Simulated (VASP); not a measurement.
Calculation: PBE GGA with D3 dispersion (zero damping), VASP's PBE PAW potentials (set 64) (plane waves; VASP 6.6.1).

The input files of a VASP run:

**INCAR**
```
# general
SYSTEM =Tm
PREC   =Accurate
ENCUT  =520
LREAL  =.False.
LASPH  =.True.
ICHARG =11

# electronic loop
EDIFF  =1E-7
NELM   =100
ALGO   =Normal
LMAXMIX=6

# smearing
ISMEAR =0
SIGMA  =0.05

# functional
GGA    =PE
IVDW   =11

# output
LWAVE  =.False.
LCHARG =.False.
LORBIT =11
```

**POSCAR**
```
Tm
3.5126890
  0.5000000593  -0.8660255261   0.0000000000
  0.5000000593   0.8660255261   0.0000000000
  0.0000000000   0.0000000000   1.5411600890
Tm
2
Cart
  0.5000000593   0.2886757527   0.3852900222
  0.5000000593  -0.2886757527   1.1558700667
```

### KPOINTS
```
k-points along high-symmetry lines
10
Line-mode
Reciprocal
  0.000000   0.000000   0.000000 ! GAMMA
 -0.000000   0.500000   0.000000 ! M

 -0.000000   0.500000   0.000000 ! M
 -0.333333   0.666667   0.000000 ! K

 -0.333333   0.666667   0.000000 ! K
  0.000000   0.000000   0.000000 ! GAMMA

  0.000000   0.000000   0.000000 ! GAMMA
  0.000000   0.000000   0.500000 ! A

  0.000000   0.000000   0.500000 ! A
 -0.000000   0.500000   0.500000 ! L

 -0.000000   0.500000   0.500000 ! L
 -0.333333   0.666667   0.500000 ! H

 -0.333333   0.666667   0.500000 ! H
  0.000000   0.000000   0.500000 ! A

 -0.000000   0.500000   0.500000 ! L
 -0.000000   0.500000   0.000000 ! M

 -0.333333   0.666667   0.500000 ! H
 -0.333333   0.666667   0.000000 ! K
```

POTCAR, in this order: Tm_3 (PBE.64 set). Program: vasp_std. Read from the step before: CHGCAR.

The resulting files:

OUTCAR:
```
 ion  position               nearest neighbor table
   1  0.333  0.667  0.250-   2 3.38   2 3.38   2 3.38   2 3.38   2 3.38   2 3.38
   2  0.667  0.333  0.750-   1 3.38   1 3.38   1 3.38   1 3.38   1 3.38   1 3.38
  LATTYP: Found a hexagonal cell.
 ALAT       =     3.5126894764
 C/A-ratio  =     1.5411598800
 Subroutine PRICEL returns:
 Original cell was already a primitive cell.
 Subroutine GETGRP returns: Found 24 space group operations
The static configuration has the point symmetry D_3d.
 The point group associated with its full space group is D_6h.
The dynamic configuration has the point symmetry D_3d.
 Subroutine INISYM returns: Found 24 space group operations
   k-points           NKPTS =     90   k-points in BZ     NKDIM =     90   number of bands    NBANDS=     13
   number of dos      NEDOS =    301   number of ions     NIONS =      2
   total plane-waves  NPLWV =  31360
   dimension x,y,z NGX =    28 NGY =   28 NGZ =   40
   dimension x,y,z NGXF=    56 NGYF=   56 NGZF=   80
   ions per type =               2
   PREC   = accura    normal or accurate (medium, high low for compatibility)
   ISTART =      0    job   : 0-new  1-cont  2-samecut
   ICHARG =     11    charge: 1-file 2-atom 10-const
   ISPIN  =      1    spin polarized calculation?
   LNONCOLLINEAR =      F non collinear calculations
   LSORBIT =      F    spin-orbit coupling
   INIWAV =      1    electr: 0-lowe 1-rand  2-diag
   ENCUT  =  520.0 eV  38.22 Ry    6.18 a.u.   6.53  6.53 10.07*2*pi/ulx,y,z
   NELM   =    100;   NELMIN=  2; NELMDL= -5     # of ELM steps
   EDIFF  = 0.1E-06   stopping-criterion for ELM
   LREAL  =      F    real-space projection
   NLSPLINE    = F    spline interpolate recip. space projectors
   LMAXMIX     =    6 max onsite mixed and CHGCAR
   VOSKOWN=      0    Vosko Wilk Nusair interpolation
   EDIFFG = 0.1E-05   stopping-criterion for IOM
   NSW    =      0    number of steps for IOM
   NBLOCK =      1;   KBLOCK =      1    inner block; outer block
   IBRION =     -1    ionic relax: 0-MD 1-quasi-New 2-CG
   NFREE  =      0    steps in history (QN), initial steepest desc. (CG)
   ISIF   =      2    stress and relaxation
   ISYM   =      2    0-nonsym 1-usesym 2-fastsym
...
```

File OSZICAR:
```
       N       E                     dE             d eps       ncg     rms          rms(c)
DAV:   1     0.657922586715E+02    0.65792E+02   -0.84257E+03  2372   0.131E+03
DAV:   2    -0.441141734671E+01   -0.70204E+02   -0.69201E+02  2414   0.397E+02
DAV:   3    -0.912182963645E+01   -0.47104E+01   -0.42553E+01  3850   0.621E+01
DAV:   4    -0.923648652760E+01   -0.11466E+00   -0.11224E+00  3714   0.865E+00
DAV:   5    -0.923778914813E+01   -0.13026E-02   -0.12997E-02  3294   0.777E-01
DAV:   6    -0.923782570942E+01   -0.36561E-04   -0.36555E-04  3654   0.129E-01
DAV:   7    -0.923782634096E+01   -0.63154E-06   -0.63147E-06  3356   0.134E-02
DAV:   8    -0.923782634907E+01   -0.81131E-08   -0.81583E-08  2684   0.170E-03
   1 F= -.98748227E+01 E0= -.98725183E+01  d E =-.460866E-02
```

### OUTCAR
```
 val. band max:        3.1851908263   @ k =   0.0000   0.3333   0.0000

 cond. band min:       3.1978638403   @ k =  -0.2593   0.5185   0.5000



 k-point     1 :       0.0000    0.0000    0.0000
  band No.  band energies     occupation
      1     -22.5315      2.00000
      2     -21.9800      2.00000
      3     -21.9800      2.00000
      4     -21.8651      2.00000
      5     -21.8651      2.00000
      6     -21.8103      2.00000
      7      -2.6761      2.00000
      8       0.7499      2.00000
      9       4.2597      0.00000
     10       5.1359      0.00000
     11       5.1359      0.00000
     12       5.7116      0.00000
     13       5.9338      0.00000

 k-point     2 :       0.0000    0.0556    0.0000
  band No.  band energies     occupation
      1     -22.5250      2.00000
      2     -21.9923      2.00000
      3     -21.9844      2.00000
      4     -21.8784      2.00000
      5     -21.8666      2.00000
      6     -21.8136      2.00000
      7      -2.5994      2.00000
      8       0.8251      2.00000
      9       4.1773      0.00000
     10       4.9143      0.00000
     11       5.2085      0.00000
     12       5.8276      0.00000
     13       5.8856      0.00000

 k-point     3 :       0.0000    0.1111    0.0000
  band No.  band energies     occupation
      1     -22.5061      2.00000
      2     -22.0279      2.00000
      3     -21.9970      2.00000
      4     -21.9162      2.00000
      5     -21.8709      2.00000
      6     -21.8236      2.00000
      7      -2.3736      2.00000
      8       1.0420      2.00000
      9       3.9487      0.00000
     10       4.4983      0.00000
     11       5.4249      0.00000
     12       5.5691      0.00000
     13       6.0349      0.00000

 k-point     4 :       0.0000    0.1667    0.0000
  band No.  band energies     occupation
      1     -22.4759      2.00000
      2     -22.0825      2.00000
      3     -22.0156      2.00000
      4     -21.9727      2.00000
...
```

The 4f electrons are frozen in the core of the lanthanide potential, so 4f levels and their magnetism are missing. Tm is a metal: the "val. band max" and "cond. band min" lines only give the levels just below and above the Fermi level among the k-points sampled, not the edges of a gap. The density is held fixed in this step, so its total energy and stress have no physical meaning.

The compound is Tm in the hcp structure. It was relaxed first.
